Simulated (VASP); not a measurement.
# Ni: Ni into a neighbouring Ni vacancy, part 2 of 5

Aim: the barrier for one hop in Ni: Ni into a neighbouring Ni vacancy.

VASP 6.6.1, plane waves and PAW; the level of theory is named at each step.

So far. Step 2 (Relax the host): The run ended after 3 ionic steps, 0.021 eV below its first step, once forces and stress met EDIFFG = -0.02. The relaxed cell has a = 3.457 Å (conventional setting).

### Step 3. Relax the host again, on a new basis

Level of this step: PBEsol, spin-polarised from a ferromagnetic start (one magnetic atom a cell); plane waves and PAW (Ni) (VASP).

The volume changed by more than 5 %, so the plane waves of the start no longer fit; a second relaxation removes that error.

File INCAR:

```
SYSTEM = Ni
PREC = Accurate
ENCUT = 360
EDIFF = 1E-06
NELM = 120
ISMEAR = 1
SIGMA = 0.15
LREAL = .FALSE.
ALGO = Normal
GGA = PS
NBANDS = 12
ISPIN = 2
MAGMOM = 1
LASPH = .TRUE.
LMAXMIX = 4
LORBIT = 11
LWAVE = .FALSE.
LCHARG = .FALSE.
KPAR = 6
IBRION = 2
NSW = 30
ISIF = 3
EDIFFG = -0.02
POTIM = 0.4
```

File POSCAR:

```
Ni
1.0
    0.0000000000      1.7285774870      1.7285774870
    1.7285774870      0.0000000000      1.7285774870
    1.7285774870      1.7285774870      0.0000000000
Ni
1
Direct
    0.0000000000      0.0000000000      0.0000000000
```

File KPOINTS:

```
Automatic mesh
0
Gamma
16 16 16
0 0 0
```

Potentials, in the order of the species: Ni (PBE family, release 64).

Command:

```bash
$ mpirun -np 6 vasp_std
```

What it wrote:

```text
[banner, memory and clock lines left out]
running    6 mpi-ranks, on    1 nodes
 distrk:  each k-point on    1 cores,    6 groups
 distr:  one band on    1 cores,    1 groups

 POSCAR found type information on POSCAR Ni
 POSCAR found :  1 types and       1 ions
 [... a notice as in an earlier step ...]

 [... a notice as in an earlier step ...]

 LDA part: xc-table for (Slater+PW92), standard interpolation
 POSCAR, INCAR and KPOINTS ok, starting setup
 FFT: planning ... GRIDC
 FFT: planning ... GRID_SOFT
 FFT: planning ... GRID
 WAVECAR not read
 entering main loop
       N       E                     dE             d eps       ncg     rms          rms(c)
DAV:   1     0.220291201009E+02    0.22029E+02   -0.35650E+03  7464   0.822E+02
DAV:   2    -0.663966192589E+01   -0.28669E+02   -0.26887E+02  7504   0.143E+02
DAV:   3    -0.733355062717E+01   -0.69389E+00   -0.69160E+00  7924   0.250E+01
DAV:   4    -0.733848036505E+01   -0.49297E-02   -0.49291E-02  8092   0.184E+00
DAV:   5    -0.733856852570E+01   -0.88161E-04   -0.88160E-04  8132   0.234E-01    0.111E+01
DAV:   6    -0.648470160087E+01    0.85387E+00   -0.15456E+01  8804   0.528E+01    0.596E+00
DAV:   7    -0.616265529938E+01    0.32205E+00   -0.24637E+00  8772   0.194E+01    0.200E+00
DAV:   8    -0.614470870674E+01    0.17947E-01   -0.20482E-02  9500   0.117E+00    0.100E+00
DAV:   9    -0.614196452886E+01    0.27442E-02   -0.14009E-03 10432   0.260E-01    0.295E-01
DAV:  10    -0.614116134881E+01    0.80318E-03   -0.88979E-04 10168   0.188E-01    0.394E-02
DAV:  11    -0.614116398584E+01   -0.26370E-05   -0.91362E-06  8412   0.264E-02    0.232E-02
DAV:  12    -0.614116484633E+01   -0.86049E-06   -0.21294E-06  5820   0.107E-02
   1 F= -.61411648E+01 E0= -.61413110E+01  d E =-.614116E+01  mag=     0.5823
 curvature:   0.00 expect dE= 0.000E+00 dE for cont linesearch  0.000E+00
 trial: gam= 0.00000 g(F)=  0.357E-62 g(S)=  0.212E-04 ort = 0.000E+00 (trialstep = 0.100E+01)
 search vector abs. value=  0.212E-04
 reached required accuracy - stopping structural energy minimisation
```

Elapsed: 3.4 s, on 6 MPI ranks of AMD EPYC 9R45, shared host; peak memory 0.61 GiB.

From OUTCAR (step 3):

```text
  LATTYP: Found a face centered cubic cell.
 ALAT       =     3.4571549740

The static configuration has the point symmetry O_h .

 Found    145 irreducible k-points:

   ENCUT  =  360.0 eV  26.46 Ry    5.14 a.u.   3.78  3.78  3.78*2*pi/ulx,y,z

   NELECT =      10.0000    total number of electrons

 E-fermi :   9.9534

 spin component 1
 k-point     1 :       0.0000    0.0000    0.0000
  band No.  band energies     occupation
    ...
      2       7.4093      1.00000
      3       7.4093      1.00000
      4       7.4093      1.00000
      5       8.6726      1.00000
      6       8.6726      1.00000
      7      34.0774      0.00000
      8      38.3280      0.00000
      9      38.3280      0.00000
     10      38.3280      0.00000
     11      41.4364      0.00000
    ...

 k-point     2 :       0.0625    0.0000    0.0000
  band No.  band energies     occupation
    ...
      2       7.3658      1.00000
      3       7.4463      1.00000
      4       7.4463      1.00000
      5       8.6566      1.00000
      6       8.6566      1.00000
      7      33.6157      0.00000
      8      36.4697      0.00000
      9      37.9822      0.00000
     10      37.9822      0.00000
     11      41.9522      0.00000
    ...

 k-point     3 :       0.1250    0.0000    0.0000
  band No.  band energies     occupation
    ...
      2       7.2516      1.00000
      3       7.5394      1.00000
      4       7.5394      1.00000
      5       8.6261      1.00000
      6       8.6261      1.00000
      7      31.3336      0.00000
      8      35.2447      0.00000
      9      37.3312      0.00000
     10      37.3312      0.00000
     11      42.4963      0.00000
    ...

 k-point     4 :       0.1875    0.0000    0.0000
  band No.  band energies     occupation
    ...
      2       7.1153      1.00000
      3       7.6318      1.00000
      4       7.6318      1.00000
      5       8.6353      1.00000
      6       8.6353      1.00000
      7      28.1078      0.00000
      8      34.7795      0.00000
      9      36.7172      0.00000
     10      36.7172      0.00000
     11      42.5258      0.00000
    ...

  Total        0.0135257      0.0135257      0.0135257      0.0000000      0.0000000     -0.0000000
  in kB        2.0978431      2.0978431      2.0978431      0.0000000      0.0000000     -0.0000000
  external PRESSURE =       2.0978431 kB  Pullay stress =       0.0000000 kB

 POSITION                                       TOTAL-FORCE (eV/Angst)
 -----------------------------------------------------------------------------------
      0.00000      0.00000      0.00000         0.000000     -0.000000      0.000000
 -----------------------------------------------------------------------------------
    total drift:                                0.000000      0.000000      0.000000

  FREE ENERGIE OF THE ION-ELECTRON SYSTEM (eV)
  ---------------------------------------------------
  free  energy   TOTEN  =        -6.1411648463 eV

  energy  without entropy=       -6.1416032576  energy(sigma->0) =       -6.14131098

 total charge
# of ion       s       p       d       tot
------------------------------------------
    1        0.523   0.551   8.330   9.404

[... 8 parts as in an earlier step ...]

[... 9 further parts left out ...]
```

Little changed from the start: no atom moved by 0.005 Å and no cell edge by 0.1 %.

Numbers from this step:

| Item | Value |
| --- | --- |
| electronic cycles | 12 |
| free energy (TOTEN) | -6.141 eV |
| energy at zero smearing | -6.141 eV |
| Fermi energy | 9.953 eV |
| moment of the cell, from the last line of the log | 0.5823 μB |

The start already met the threshold, so nothing moved.

### Step 4. Relax the start

This step: PBEsol, spin-polarised from a ferromagnetic start; plane waves and PAW (Ni) (VASP 6.6.1).

System of this step: Ni. The cell holds 31 atoms: 31 Ni. Cell: a = 6.914 Å, b = 6.914 Å, c = 6.914 Å, α = 90.0°, β = 90.0°, γ = 90.0°. It derives from Ni. Nearest the centre at fractional (0.625, 0.125, 0.000): Ni1 at 1.24 Å, Ni2 at 2.11 Å, Ni12 at 2.12 Å, Ni8 at 2.15 Å, Ni23 at 2.15 Å, Ni3 at 2.72 Å, Ni4 at 2.73 Å, Ni5 at 2.73 Å.

A path needs two true minima; the start is relaxed with symmetry off.

File INCAR:

```
SYSTEM = Ni
PREC = Normal
ENCUT = 280
EDIFF = 1E-05
NELM = 120
ISMEAR = 1
SIGMA = 0.15
LREAL = Auto
ALGO = Fast
GGA = PS
NBANDS = 180
ISPIN = 2
MAGMOM = 1 1 1 1 1 1 1 1 1 1 1 1 1 1 1 1 1 1 1 1 1 1 1 1 1 1 1 1 1 1 1
LASPH = .TRUE.
LMAXMIX = 4
LORBIT = 11
LWAVE = .FALSE.
LCHARG = .FALSE.
KPAR = 6
IBRION = 2
NSW = 60
ISIF = 2
EDIFFG = -0.05
POTIM = 0.4
MAXMIX = 40
ISYM = 0
```

File POSCAR:

```
Ni
1.0
    6.9143099480      0.0000000000      0.0000000000
    0.0000000000      6.9143099480      0.0000000000
    0.0000000000      0.0000000000      6.9143099480
Ni
31
Direct
    0.7509996202      0.2523765731      0.0009558064
    0.7462305501      0.0026187888      0.2512911616
   -0.0015531651      0.0016809142      0.0010545446
    0.2508507935      0.2500822128      0.0015813957
    0.4978697684      0.4995287745     -0.0013945551
    0.7517321937      0.7501148983     -0.0008459463
    0.2477382892     -0.0007439419      0.2500235517
    0.4992028043      0.2537431467      0.2529120023
    0.7421578220      0.4945359312      0.2494944627
    0.4987787923      0.0006179734      0.5006286150
    0.7561259584      0.2467834223      0.4989077579
    0.7559088228      0.0018706219      0.7519179452
   -0.0014867901      0.4952328571      0.0004844005
    0.2503153289      0.7464498206     -0.0019762685
   -0.0002083901      0.2472672569      0.2497157490
    0.2502761896      0.5001029350      0.2485355251
    0.5017174471      0.7525777466      0.2509280704
   -0.0023667734      0.0021163422      0.4985495587
    0.2525430177      0.2468997993      0.5026451438
    0.4999419654      0.4963879291      0.4990920295
    0.7501564936      0.7507890631      0.4971589699
    0.2467968660      0.0005773086      0.7486499025
    0.5006812122      0.2521969496      0.7452307971
    0.7507358308      0.5035423548      0.7491393882
   -0.0023453232      0.7521759043      0.2507331072
    0.0025913882      0.4990014457      0.4957137638
    0.2496817882      0.7487104190      0.5022426644
    0.0005600931      0.2452826840      0.7465429288
    0.2525564056      0.5019662556      0.7481480629
    0.4999969663      0.7512888446      0.7513548838
    0.0025345760      0.7507418980      0.7497257041
```

File KPOINTS:

```
Automatic mesh
0
Monkhorst-Pack
3 3 3
0 0 0
```

Command:

```bash
$ mpirun -np 6 vasp_std
```

What it wrote:

```text
[banner, memory and clock lines left out]
running    6 mpi-ranks, on    1 nodes
 distrk:  each k-point on    1 cores,    6 groups
 distr:  one band on    1 cores,    1 groups

 POSCAR found type information on POSCAR Ni
 POSCAR found :  1 types and      31 ions
 [... a notice as in an earlier step ...]

 [... a notice as in an earlier step ...]

 LDA part: xc-table for (Slater+PW92), standard interpolation
 POSCAR, INCAR and KPOINTS ok, starting setup
 FFT: planning ... GRIDC
 FFT: planning ... GRID_SOFT
 FFT: planning ... GRID
 WAVECAR not read
 entering main loop
       N       E                     dE             d eps       ncg     rms          rms(c)
DAV:   1     0.195194246199E+04    0.19519E+04   -0.87105E+04 10080   0.154E+03
DAV:   2    -0.185672297107E+02   -0.19705E+04   -0.19129E+04 10080   0.382E+02
DAV:   3    -0.216624903484E+03   -0.19806E+03   -0.17042E+03 10112   0.146E+02
DAV:   4    -0.225225338966E+03   -0.86004E+01   -0.82213E+01 11612   0.306E+01
DAV:   5    -0.225465269874E+03   -0.23993E+00   -0.23888E+00 12380   0.479E+00    0.608E+01
RMM:   6    -0.196667796605E+03    0.28797E+02   -0.42090E+02 10080   0.905E+01    0.393E+01
RMM:   7    -0.209493792312E+03   -0.12826E+02   -0.97858E+01 10080   0.445E+01    0.624E+01
RMM:   8    -0.192273079492E+03    0.17221E+02   -0.26597E+01 10080   0.228E+01    0.316E+01
RMM:   9    -0.192540479825E+03   -0.26740E+00   -0.16346E+01 10080   0.162E+01    0.325E+01
RMM:  10    -0.193770410474E+03   -0.12299E+01   -0.11529E+01 10080   0.137E+01    0.368E+01
RMM:  11    -0.190208632935E+03    0.35618E+01   -0.62483E+00 10080   0.111E+01    0.244E+01
RMM:  12    -0.188412093888E+03    0.17965E+01   -0.20944E+00 10080   0.587E+00    0.953E+00
RMM:  13    -0.188412264352E+03   -0.17046E-03   -0.73900E-01 10082   0.318E+00    0.842E+00
RMM:  14    -0.188309349115E+03    0.10292E+00   -0.28827E-01 10083   0.233E+00    0.400E+00
RMM:  15    -0.188322014244E+03   -0.12665E-01   -0.99500E-02 10088   0.120E+00    0.374E+00
RMM:  16    -0.188332653978E+03   -0.10640E-01   -0.75690E-02 10128   0.101E+00    0.312E+00
RMM:  17    -0.188328027855E+03    0.46261E-02   -0.58278E-02 10100   0.916E-01    0.246E+00
RMM:  18    -0.188358097401E+03   -0.30070E-01   -0.84705E-02 10357   0.102E+00    0.320E+00
RMM:  19    -0.188325585654E+03    0.32512E-01   -0.56812E-02 10088   0.993E-01    0.911E-01
RMM:  20    -0.188328326685E+03   -0.27410E-02   -0.17032E-02 10085   0.473E-01    0.109E+00
RMM:  21    -0.188326244711E+03    0.20820E-02   -0.70894E-03 10088   0.344E-01    0.500E-01
RMM:  22    -0.188325881012E+03    0.36370E-03   -0.24054E-03 10137   0.182E-01    0.338E-01
RMM:  23    -0.188325943477E+03   -0.62465E-04   -0.10342E-03 10128   0.120E-01    0.324E-01
RMM:  24    -0.188325706906E+03    0.23657E-03   -0.49938E-04 10130   0.896E-02    0.168E-01
RMM:  25    -0.188325756488E+03   -0.49582E-04   -0.24707E-04 10155   0.567E-02    0.155E-01
RMM:  26    -0.188325704336E+03    0.52152E-04   -0.15122E-04 10105   0.475E-02    0.898E-02
RMM:  27    -0.188325705001E+03   -0.66475E-06   -0.63085E-05  8708   0.258E-02
   1 F= -.18832571E+03 E0= -.18832646E+03  d E =-.188326E+03  mag=    21.0424
 curvature:   0.00 expect dE= 0.000E+00 dE for cont linesearch  0.000E+00
 trial: gam= 0.00000 g(F)=  0.201E+00 g(S)=  0.000E+00 ort = 0.000E+00 (trialstep = 0.100E+01)
 search vector abs. value=  0.201E+00
 bond charge predicted
       N       E                     dE             d eps       ncg     rms          rms(c)
DAV:   1    -0.188435450891E+03   -0.10975E+00   -0.34383E+01 10196   0.142E+01    0.155E+00
RMM:   2    -0.188490557385E+03   -0.55106E-01   -0.35716E-01 10081   0.294E+00    0.262E+00
RMM:   3    -0.188487047725E+03    0.35097E-02   -0.97146E-02 10082   0.127E+00    0.203E+00
RMM:   4    -0.188479238705E+03    0.78090E-02   -0.27266E-02 10083   0.729E-01    0.103E+00
RMM:   5    -0.188476586276E+03    0.26524E-02   -0.98399E-03 10088   0.412E-01    0.568E-01
RMM:   6    -0.188477595270E+03   -0.10090E-02   -0.59852E-03 10081   0.300E-01    0.993E-01
RMM:   7    -0.188474220182E+03    0.33751E-02   -0.43734E-03 10081   0.289E-01    0.260E-01
RMM:   8    -0.188475037800E+03   -0.81762E-03   -0.23726E-03 10082   0.183E-01    0.516E-01
RMM:   9    -0.188474088143E+03    0.94966E-03   -0.13279E-03 10080   0.164E-01    0.113E-01
RMM:  10    -0.188474076396E+03    0.11747E-04   -0.19153E-04 10114   0.499E-02    0.803E-02
RMM:  11    -0.188474069096E+03    0.72998E-05   -0.66302E-05  9650   0.312E-02
   2 F= -.18847407E+03 E0= -.18847381E+03  d E =-.148364E+00  mag=    21.0525
[...]
3 F= -.18851792E+03 E0= -.18851665E+03  d E =-.192213E+00  mag=    21.0327
[...]
4 F= -.18852954E+03 E0= -.18852799E+03  d E =-.116187E-01  mag=    21.0265
[...]
5 F= -.18853309E+03 E0= -.18853127E+03  d E =-.151738E-01  mag=    21.0139
[...]
6 F= -.18853312E+03 E0= -.18853127E+03  d E =-.152048E-01  mag=    21.0126
 curvature:  -1.18 expect dE=-0.188E-02 dE for cont linesearch -0.394E-05
 trial: gam= 0.11567 g(F)=  0.158E-02 g(S)=  0.000E+00 ort = 0.216E-03 (trialstep = 0.140E+01)
 search vector abs. value=  0.182E-02
 bond charge predicted
       N       E                     dE             d eps       ncg     rms          rms(c)
DAV:   1    -0.188534166154E+03   -0.10514E-02   -0.59272E-01 10144   0.186E+00    0.188E-01
RMM:   2    -0.188534710350E+03   -0.54420E-03   -0.45670E-03 10080   0.342E-01    0.123E-01
RMM:   3    -0.188534902720E+03   -0.19237E-03   -0.76214E-04 10080   0.104E-01    0.211E-01
RMM:   4    -0.188534767440E+03    0.13528E-03   -0.35149E-04 10080   0.838E-02    0.587E-02
RMM:   5    -0.188534785545E+03   -0.18105E-04   -0.11240E-04 10083   0.415E-02    0.121E-01
RMM:   6    -0.188534735566E+03    0.49979E-04   -0.84072E-05 10049   0.397E-02    0.472E-02
RMM:   7    -0.188534732684E+03    0.28826E-05   -0.33946E-05  6199   0.228E-02
   7 F= -.18853473E+03 E0= -.18853285E+03  d E =-.160966E-02  mag=    21.0113
 trial-energy change:   -0.001610  1 .order   -0.001565   -0.002245   -0.000885
 step:   2.0960(harm=  2.3035)  dis= 0.00494  next Energy=  -188.534961 (dE=-0.184E-02)
 reached required accuracy - stopping structural energy minimisation
```

The job ended after 5.3 min (6 MPI ranks; peak memory 3.1 GiB).

(Part 2 of 5 ends here.)

[Lines on the potential files, build, host, timing and source positions are cut from VASP's logs without a mark.]

[Logs are printed without paths, hosts, clocks, repeated set-up lines and the standing remarks that a program may print on its own settings, such as how far it seeks lower states.]

[Hosts, paths, dates, database ids (printed as entryN), source tags and the programs' standing remarks are cut or masked in the printed files.]

[Runs that stopped without an error message from VASP are left out.]
